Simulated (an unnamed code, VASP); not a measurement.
NbTeS: VASP beside the unnamed code

File INCAR:

```
PREC = Accurate
ENCUT = 520
EDIFF = 1E-6
ISMEAR = 0
SIGMA = 0.1
LREAL = F
LASPH = T
NELM = 80
ALGO = Fast
ISIF = 2
LWAVE = F
LCHARG = F
LDIPOL = T
IDIPOL = 3
DIPOL = 0.5 0.5 0.284
GGA = PE
IVDW = 12
NBANDS = 20
```

Contents of KPOINTS:

```
regular mesh
0
Gamma
  9 9 1
```

The input POSCAR:

```
NbTeS
1.0
    3.4877320497      0.0000000000      0.0000000000
   -1.7438660248      3.0204645567      0.0000000000
    0.0000000000      0.0000000000     20.3777658882
Nb S Te
1 1 1
Direct
    0.0000000000      0.0000000000      0.2926041802
    0.3333333333      0.6666666667      0.3620497914
    0.3333333333      0.6666666667      0.1962923719
```

Input for the unnamed code:

```yaml
crystal:
  lattice:
    - [3.4877320497, 0.0, 0.0]
    - [-1.7438660248, 3.0204645567, 0.0]
    - [0.0, 0.0, 20.3777658882]
  atoms:
    - { symbol: Nb, position: [0.0, 0.0, 0.2926041802] }
    - { symbol: S, position: [0.3333333333, 0.6666666667, 0.3620497914] }
    - { symbol: Te, position: [0.3333333333, 0.6666666667, 0.1962923719] }
basis:
  ecutwfc: 420
kpoints:
  mp_grid: { grid: [9, 9, 1] }
hamiltonian:
  xc: pbe
  dispersion: d3bj
scf:
  occupations: { method: gaussian, width: 0.1 }
output:
  forces: true
  eigenvalues: true
efield:
  axis: 3
  dipole_correction: true
  ramp_width: 0.04
```

Alike in both runs: task single point; functional PBE; dispersion D3(BJ); k mesh 9 × 9 × 1; occupations gaussian, width 0.1 eV; no spin polarisation.

|  | VASP | unnamed code |
| --- | --- | --- |
| version | VASP 6.6.1 | unnamed code |
| potentials or method | VASP PAW PBE potentials, release 64 (Nb_sv, S, Te) | scalar-relativistic, plane waves, PAW |
| plane-wave cutoff (eV) | 520 | 420 |
| valence electrons in the cell | 25 | 35 |

|  | VASP | unnamed code | unnamed code less VASP |
| --- | --- | --- | --- |
| gap on the k mesh at the Fermi level (eV) | none | none | - |
| rms of the force components (eV/Å) | 0.017 | 0.009 | -0.0084 |
| work function, face that differs most (eV) | 5.34 | 5.52 | +0.185 |

Atom by atom the forces differ by 0.009 eV/Å (rms over components). A gap of «none» marks a metal or a gap that the smearing closes. The two sets of potentials don't hold the same shells in valence.

The runs have no spin-orbit coupling, so splittings on Te are missing.

Run times:

|  | VASP | unnamed code |
| --- | --- | --- |
| wall time | not given | 4.3 s |
| run on | 1 core | 1 thread |
| processor | Intel Xeon Platinum 8375C (Ice Lake) | Arm Neoverse V2 |
| launch command | `mpirun -np 1 vasp_std > vasp.out` | `dft run input.yaml --threads 1 --pin off --max-ram 3072MiB --backend cpu --events-out ev --progress --plain --runs-dir out` |

Each run was timed once on a shared host, so it is rough. A time includes anything else that the run computed. The unnamed code was a development build.
